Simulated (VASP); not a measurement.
HCl in a hypothetical rocksalt structure (space group Fm-3m): computed properties

These are r2SCAN meta-GGA, VASP's PBE PAW potentials (set 64) (plane waves; VASP) values and carry that method's errors.

```json
{
 "space_group": "Fm-3m (225)",
 "cell": "a = b = c = 4.515 Å, α = β = γ = 90.00°",
 "volume_per_atom": "11.50 Å^3/atom",
 "band gap (over mesh and band path)": "none (metal, semimetal or under 0.01 eV)",
 "density": "2.63 g/cm³"
}
```

```cif
data_HCl
_chemical_formula_sum 'H1 Cl1'
_space_group_name_H-M_alt 'P 1'
_space_group_IT_number 1
_cell_length_a 3.19256
_cell_length_b 3.19256
_cell_length_c 3.19256
_cell_angle_alpha 60.000
_cell_angle_beta 60.000
_cell_angle_gamma 60.000
loop_
_space_group_symop_operation_xyz
  'x, y, z'
loop_
_atom_site_label
_atom_site_type_symbol
_atom_site_fract_x
_atom_site_fract_y
_atom_site_fract_z
_atom_site_occupancy
H1 H 0.00000 0.00000 0.00000 1
Cl1 Cl 0.50000 0.50000 0.50000 1
```

The starting cell comes from a measured HCl entry (Fm-3m) of the Crystallography Open Database, whose conditions weren't checked. Real cubic HCl is an insulating crystal of HCl molecules with disordered orientations. Here each H sits midway between Cl atoms instead, so there are no molecules, and the density and the missing gap aren't those of real solid HCl. The cell was relaxed first, which changed the volume by -44 %. Symmetry was kept, so distortions that lower it aren't found.
